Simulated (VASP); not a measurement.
Data:

```
CELL_PARAMETERS angstrom
      2.98931     0.00000     0.00000
     -1.49465     2.58881     0.00000
      0.00000     0.00000     3.26026
ATOMIC_POSITIONS crystal
  Al 0.00000 0.00000 0.00000
  B  0.66667 0.33333 0.50000
  B  0.33333 0.66667 0.50000
```

Computed with PBE GGA, VASP's PBE PAW potentials (set 64) (plane waves; VASP). Run with 400 eV cut-off, 17×17×13 Γ-centred mesh, Fermi-Dirac smearing of 0.050 eV, potentials Al B.

At this cut-off the stress carries a Pulay error, which pulls relaxed volumes low.

### Question
Predict the energy per atom (σ→0), pressure, band gap (on the k-mesh) with the smallest direct gap where there is one.

### Answer

```
Item                                                         Value
------------------------  ----------------------------------------
band gap (on the k-mesh)  none (metal, semimetal or under 0.01 eV)
energy per atom (σ→0)                               -5.759 eV/atom
pressure                                                  3.95 GPa
```

Total energies compare only between runs with the same potentials, cut-off and functional.

The structure comes from a computed database's AlB2 entry; how it stands against other phases isn't given here. The cell was not relaxed at this level. The electron count is odd and the run is not spin-polarised, which forces a metal.
